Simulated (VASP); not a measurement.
These are r2SCAN meta-GGA, VASP's PBE PAW potentials (set 64) (plane waves; VASP 6.6.1) values and carry that method's errors.

VASP input:

### POSCAR
```
Se
1.0
  2.8375880000   0.0000000000   0.0000000000
  0.0000000000   2.8375880000   0.0000000000
  0.0000000000   0.0000000000   2.8375880000
Se
1
Cart
  0.0000000000   0.0000000000   0.0000000000
```

**KPOINTS**
```
kpoints
0
Gamma
  8 8 8
```

**INCAR**
```
# general
SYSTEM =Se
PREC   =Accurate
ENCUT  =400
LREAL  =.False.
LASPH  =.True.

# electronic loop
EDIFF  =1E-6
NELM   =100
ALGO   =Normal
LMAXMIX=4
LMIXTAU=.True.

# smearing
ISMEAR =0
SIGMA  =0.05

# functional
METAGGA=R2SCAN

# ions
IBRION =2
NSW    =60
ISIF   =3
EDIFFG =-0.01

# output
LWAVE  =.False.
LCHARG =.False.
```

POTCAR, in this order: Se (PBE.64 set). Program: vasp_std.

Output of the run:

File OUTCAR:
```
 ion  position               nearest neighbor table
   1  0.000  0.000  0.000-
  LATTYP: Found a simple cubic cell.
 ALAT       =     2.8375880000
 Subroutine PRICEL returns:
 Original cell was already a primitive cell.
 Subroutine GETGRP returns: Found 48 space group operations
The static configuration has the point symmetry O_h .
The dynamic configuration has the point symmetry O_h .
 Subroutine INISYM returns: Found 48 space group operations
 Subroutine IBZKPT returns following result:
 Found     35 irreducible k-points:

 Following reciprocal coordinates:
            Coordinates               Weight
  0.000000  0.000000  0.000000      1.000000
  0.125000  0.000000  0.000000      6.000000
  0.250000  0.000000  0.000000      6.000000
  0.375000  0.000000  0.000000      6.000000
  0.500000  0.000000  0.000000      3.000000
  0.125000  0.125000  0.000000     12.000000
  0.250000  0.125000  0.000000     24.000000
  0.375000  0.125000  0.000000     24.000000
  0.500000  0.125000  0.000000     12.000000
  0.250000  0.250000  0.000000     12.000000
  0.375000  0.250000  0.000000     24.000000
  0.500000  0.250000  0.000000     12.000000
  0.375000  0.375000  0.000000     12.000000
  0.500000  0.375000  0.000000     12.000000
  0.500000  0.500000  0.000000      3.000000
  0.125000  0.125000  0.125000      8.000000
  0.250000  0.125000  0.125000     24.000000
  0.375000  0.125000  0.125000     24.000000
  0.500000  0.125000  0.125000     12.000000
  0.250000  0.250000  0.125000     24.000000
  0.375000  0.250000  0.125000     48.000000
  0.500000  0.250000  0.125000     24.000000
  0.375000  0.375000  0.125000     24.000000
  0.500000  0.375000  0.125000     24.000000
  0.500000  0.500000  0.125000      6.000000
...
```

OSZICAR:
```
       N       E                     dE             d eps       ncg     rms          rms(c)
DAV:   1    -0.371059972538E+01   -0.37106E+01   -0.23733E+03   490   0.586E+02
DAV:   2    -0.151157371924E+02   -0.11405E+02   -0.10834E+02   651   0.733E+01
DAV:   3    -0.153266192873E+02   -0.21088E+00   -0.21088E+00   574   0.111E+01
DAV:   4    -0.153269139096E+02   -0.29462E-03   -0.29462E-03   707   0.488E-01
DAV:   5    -0.153269142357E+02   -0.32609E-06   -0.32600E-06   595   0.105E-02    0.364E+00
DAV:   6    -0.139376248734E+02    0.13893E+01   -0.20026E-01   553   0.412E+00    0.232E+00
DAV:   7    -0.144192953823E+02   -0.48167E+00   -0.17085E-01   504   0.422E+00    0.186E-01
DAV:   8    -0.140450497998E+02    0.37425E+00   -0.13482E-01   539   0.339E+00    0.135E-01
DAV:   9    -0.140518357230E+02   -0.67859E-02   -0.20886E-03   553   0.553E-01    0.437E-02
DAV:  10    -0.140497500054E+02    0.20857E-02   -0.24872E-04   595   0.183E-01    0.874E-02
DAV:  11    -0.140533465744E+02   -0.35966E-02   -0.85743E-04   497   0.323E-01    0.337E-02
DAV:  12    -0.140535244045E+02   -0.17783E-03   -0.59126E-05   581   0.907E-02    0.264E-02
DAV:  13    -0.140535362753E+02   -0.11871E-04   -0.16721E-06   595   0.147E-02    0.300E-02
DAV:  14    -0.140535484410E+02   -0.12166E-04   -0.24397E-06   532   0.178E-02    0.672E-03
DAV:  15    -0.140535537356E+02   -0.52946E-05   -0.21638E-06   518   0.172E-02    0.156E-03
DAV:  16    -0.140535537298E+02    0.57946E-08   -0.58944E-08   287   0.294E-03
   1 F= -.14053554E+02 E0= -.14052905E+02  d E =-.140536E+02
       N       E                     dE             d eps       ncg     rms          rms(c)
DAV:   1    -0.140607997163E+02   -0.72460E-02   -0.34227E-01   490   0.401E+00    0.639E-01
DAV:   2    -0.140559157147E+02    0.48840E-02   -0.89011E-03   518   0.776E-01    0.315E-01
DAV:   3    -0.140538753858E+02    0.20403E-02   -0.66332E-03   490   0.675E-01    0.844E-02
DAV:   4    -0.140548083914E+02   -0.93301E-03   -0.33168E-04   518   0.191E-01    0.744E-02
DAV:   5    -0.140548182617E+02   -0.98703E-05   -0.56811E-05   497   0.915E-02    0.237E-02
DAV:   6    -0.140548378730E+02   -0.19611E-04   -0.44041E-05   490   0.863E-02    0.353E-03
DAV:   7    -0.140548506936E+02   -0.12821E-04   -0.26264E-06   504   0.181E-02    0.225E-03
DAV:   8    -0.140548538918E+02   -0.31982E-05   -0.20928E-06   490   0.170E-02    0.479E-04
DAV:   9    -0.140548539426E+02   -0.50853E-07   -0.44217E-08   245   0.251E-03
   2 F= -.14054854E+02 E0= -.14054201E+02  d E =-.130021E-02
       N       E                     dE             d eps       ncg     rms          rms(c)
DAV:   1    -0.140562954647E+02   -0.14416E-02   -0.45003E-02   490   0.143E+00    0.226E-01
DAV:   2    -0.140556534227E+02    0.64204E-03   -0.12480E-03   518   0.289E-01    0.114E-01
DAV:   3    -0.140553870687E+02    0.26635E-03   -0.87955E-04   490   0.248E-01    0.284E-02
DAV:   4    -0.140555086496E+02   -0.12158E-03   -0.32878E-05   518   0.597E-02    0.256E-02
DAV:   5    -0.140555129781E+02   -0.43284E-05   -0.74367E-06   497   0.338E-02    0.567E-03
DAV:   6    -0.140555161181E+02   -0.31400E-05   -0.37978E-06   497   0.252E-02    0.135E-03
DAV:   7    -0.140555177756E+02   -0.16575E-05   -0.31245E-07   322   0.650E-03    0.879E-04
DAV:   8    -0.140555183122E+02   -0.53663E-06   -0.22577E-07   301   0.595E-03
   3 F= -.14055518E+02 E0= -.14054867E+02  d E =-.196458E-02
```

### OUTCAR
```
------------------------ aborting loop because EDIFF is reached ----------------------------------------
  FORCE on cell =-STRESS in cart. coord.  units (eV):
  Direction    XX          YY          ZZ          XY          YZ          ZX
  --------------------------------------------------------------------------------------
  Total        0.0011895      0.0011895      0.0011895     -0.0000000      0.0000000      0.0000000
  in kB        0.0850072      0.0850072      0.0850072     -0.0000000      0.0000000      0.0000000
  external PRESSURE =       0.0850072 kB  Pullay stress =       0.0000000 kB
  volume of cell :       22.42
      direct lattice vectors                 reciprocal lattice vectors
     2.819698623  0.000000000 -0.000000000     0.354647831 -0.000000000 -0.000000000
     0.000000000  2.819698623  0.000000000    -0.000000000  0.354647831 -0.000000000
     0.000000000  0.000000000  2.819698623     0.000000000 -0.000000000  0.354647831
 POSITION                                       TOTAL-FORCE (eV/Angst)
 -----------------------------------------------------------------------------------
      0.00000      0.00000      0.00000        -0.000000     -0.000000      0.000000
 -----------------------------------------------------------------------------------
    total drift:                               -0.000000     -0.000000     -0.000000
  FREE ENERGIE OF THE ION-ELECTRON SYSTEM (eV)
  ---------------------------------------------------
  free  energy   TOTEN  =       -14.0555183122 eV

  energy  without entropy=      -14.0542166772  energy(sigma->0) =      -14.05486749

 reached required accuracy - stopping structural energy minimisation
```
(Selected blocks of OUTCAR.)

### CONTCAR
```
Se
   1.00000000000000
     2.8196986231142280    0.0000000000000000   -0.0000000000000000
     0.0000000000000000    2.8196986231142280    0.0000000000000000
     0.0000000000000000    0.0000000000000000    2.8196986231142280
  Se
     1
Direct
     0.0000000000000000    0.0000000000000000    0.0000000000000000
```

### OUTCAR
```
 val. band max:        4.5436330544   @ k =   0.1250   0.1250   0.1250

 cond. band min:       4.7522876878   @ k =   0.2500   0.1250   0.0000


 Fermi energy:         4.7447778311

 k-point     1 :       0.0000    0.0000    0.0000
  band No.  band energies     occupation
      1     -12.2286      2.00000
      2       6.0622      0.00000
      3       6.0622      0.00000
      4       6.0622      0.00000
      5      12.7943      0.00000
      6      12.7943      0.00000
      7      13.3366      0.00000

 k-point     2 :       0.1250    0.0000    0.0000
  band No.  band energies     occupation
      1     -11.9955      2.00000
      2       4.0003      2.00000
      3       6.2447      0.00000
      4       6.2447      0.00000
      5      13.0235      0.00000
      6      13.4279      0.00000
      7      15.5206      0.00000

 k-point     3 :       0.2500    0.0000    0.0000
  band No.  band energies     occupation
      1     -11.3446      2.00000
      2       0.8383      2.00000
      3       6.7294      0.00000
      4       6.7294      0.00000
      5      13.6650      0.00000
      6      14.2728      0.00000
      7      19.5163      0.00000

 k-point     4 :       0.3750    0.0000    0.0000
  band No.  band energies     occupation
      1     -10.4909      2.00000
      2      -1.6790      2.00000
      3       7.2981      0.00000
      4       7.2981      0.00000
      5      14.5119      0.00000
      6      15.6335      0.00000
      7      19.6539      0.00000

 k-point     5 :       0.5000    0.0000    0.0000
  band No.  band energies     occupation
      1     -10.0269      2.00000
      2      -2.7124      2.00000
      3       7.5683      0.00000
      4       7.5683      0.00000
      5      14.9766      0.00000
      6      17.1468      0.00000
      7      17.9287      0.00000

 k-point     6 :       0.1250    0.1250    0.0000
  band No.  band energies     occupation
      1     -11.7624      2.00000
...
```

The structure was generated: Se was put into the simple-cubic type (Pm-3m), which need not be its known phase. This run relaxes it. The result is a metal: the band maximum and minimum printed above only sort the levels of the 8×8×8 mesh by occupation and don't bound a gap. Symmetry was kept, so distortions that lower it aren't found.
